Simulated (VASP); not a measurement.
OSZICAR of a VASP run on Cu3N (space group Pm-3m):

**OSZICAR**
```
       N       E                     dE             d eps       ncg     rms          rms(c)
DAV:   1     0.270756823882E+03    0.27076E+03   -0.18425E+04   920   0.270E+03
DAV:   2    -0.156175978024E+02   -0.28637E+03   -0.27957E+03   920   0.418E+02
DAV:   3    -0.509943579253E+02   -0.35377E+02   -0.34477E+02  1352   0.181E+02
DAV:   4    -0.522913060844E+02   -0.12969E+01   -0.12931E+01  1325   0.381E+01
DAV:   5    -0.523050382303E+02   -0.13732E-01   -0.13727E-01  1352   0.392E+00    0.156E+01
DAV:   6    -0.436132720684E+02    0.86918E+01   -0.65639E+01  1043   0.189E+02    0.115E+01
DAV:   7    -0.406516171086E+02    0.29617E+01   -0.15438E+01  1081   0.945E+01    0.271E+00
DAV:   8    -0.407263087321E+02   -0.74692E-01   -0.88833E-01  1426   0.127E+01    0.145E+00
DAV:   9    -0.406852328279E+02    0.41076E-01   -0.90923E-02  1148   0.377E+00    0.453E-01
DAV:  10    -0.406947416406E+02   -0.95088E-02   -0.14447E-01   976   0.555E+00    0.207E-01
DAV:  11    -0.407153942105E+02   -0.20653E-01   -0.84591E-03  1253   0.952E-01    0.222E-01
DAV:  12    -0.407221632597E+02   -0.67690E-02   -0.12333E-02  1193   0.174E+00    0.916E-02
DAV:  13    -0.407220211812E+02    0.14208E-03   -0.19114E-03  1308   0.611E-01    0.395E-02
DAV:  14    -0.407221756873E+02   -0.15451E-03   -0.27908E-04  1201   0.162E-01    0.111E-02
DAV:  15    -0.407221711423E+02    0.45450E-05   -0.30518E-05  1157   0.520E-02    0.597E-03
DAV:  16    -0.407221817936E+02   -0.10651E-04   -0.15341E-05  1141   0.568E-02    0.438E-03
DAV:  17    -0.407221815030E+02    0.29064E-06   -0.97777E-07  1194   0.126E-02    0.176E-03
DAV:  18    -0.407221816711E+02   -0.16813E-06   -0.36670E-07   968   0.828E-03    0.635E-04
DAV:  19    -0.407221816878E+02   -0.16691E-07   -0.64993E-08   551   0.326E-03
   1 F= -.40722182E+02 E0= -.40722182E+02  d E =0.000000E+00
       N       E                     dE             ncg
       N       E                     dE             ncg
       N       E                     dE             ncg
```

Task: Which electronic solver shows in the log?

Result: It is blocked Davidson (ALGO = Normal, or the opening steps of other solvers). The INCAR had ALGO = Normal.

Task: Can the final energy be trusted as converged?

Result: The calculation finished and met its thresholds. It stopped with EDIFF = 1E-7, NELM = 100 (r2SCAN meta-GGA, plane waves, VASP's PBE PAW potentials (set 64)).

The structure comes from a computed database's Cu3N entry (Pm-3m); how it stands against other phases isn't given here. It was relaxed first.
